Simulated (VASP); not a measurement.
Data:

```
MnAs
1.0
    1.81048    -3.25322     0.00000
    1.81048     3.25322     0.00000
    0.00000     0.00000     5.69948
Mn As
2 2
Cartesian
  0.00000   0.00000   2.84974
  0.00000   0.00000   0.00000
  1.81048   1.08441   1.42487
  1.90432  -1.08441   4.27461
```
Starting moments (μB, in the order of the record's atoms Mn Mn As As): 3.6 3.6 0.0 0.0.

Method: PBE GGA, VASP's PBE PAW potentials (set 64) (plane waves; VASP). Run with 400 eV cut-off, 11×11×6 Monkhorst-Pack mesh, first-order Methfessel-Paxton smearing of 0.10 eV, potentials Mn_pv As.

Gaps are read on the run's mesh, which can miss a band edge. The moments were started parallel, and other spin orders were not tried in this run.

Question: Estimate the cell moment, energy per atom (σ→0), pressure, largest force, band gap (on the k-mesh) with the smallest direct gap where there is one.

Answer: 
```yaml
band gap (on the k-mesh): none (metal, semimetal or under 0.01 eV)
cell_moment: 6.17 μB
energy per atom (σ→0): -7.047 eV/atom
pressure: -3.17 GPa
largest_force: 0.02726 Ry/bohr
```

Question: Give the moment on each site (PAW-sphere projection).

Answer: 
```tsv
site	moment (μB)
Mn1	3.15
Mn2	3.15
As3	-0.12
As4	-0.12
```

Only differences to runs with the same potentials and settings are physical.

The compound is MnAs in the NiAs type structure. The cell was not relaxed at this level, atoms are displaced from their ideal sites. The run is one of a series of settings (KPOINTS 11×11×6 Monkhorst-Pack mesh against the base run), some of them coarse on purpose.
